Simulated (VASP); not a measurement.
A convergence study with VASP on WS$_{2}$ (space group R3m): one setting is varied, all else stays as given below, so the limit is that of these other settings.

```yaml
crystal:
  lattice:
    - [1.59244, 0.91939, 6.48980]
    - [-1.59244, 0.91939, 6.48980]
    - [0.00000, -1.83879, 6.48980]
  atoms:
    - { symbol: W, position: [0.00067, 0.00067, 0.00067] }
    - { symbol: S, position: [0.41411, 0.41411, 0.41411] }
    - { symbol: S, position: [0.25392, 0.25392, 0.25392] }
```

Calculation: PBE GGA, VASP's PBE PAW potentials (set 64) (plane waves; VASP). The tightest run used: 550 eV cut-off, 10×10×10 Monkhorst-Pack mesh, Gaussian smearing of 0.050 eV, potentials W_sv S.

```
setting     E (eV/atom)  pressure (GPa)  largest force (eV/Å)  irreducible k-points
----------  -----------  --------------  --------------------  --------------------
1×1×1 mesh      -5.0229           15.65                 2.984                     1
2×2×2 mesh      -7.5539            4.42                 0.613                     2
3×3×3 mesh      -7.8741            1.77                 0.012                     6
4×4×4 mesh      -7.9046            1.40                 0.151                    10
```

Task: These are the cheaper rows. Estimate the results at 10×10×10 mesh, and how far the last row shown lies from them.

Result: 
```tsv
quantity	tightest run	last row shown is off by
E (eV/atom)	-7.8870	-0.0176
pressure (GPa)	1.76	-0.36
largest force (eV/Å)	0.206	-0.055
```

Left out are rungs that failed or repeat a setting and relaxations that didn't move; long series are thinned to 24 rows.

The structure comes from a computed database's WS2 entry (R3m); how it stands against other phases isn't given here. The cell was not relaxed at this level, forces remain on its atoms.
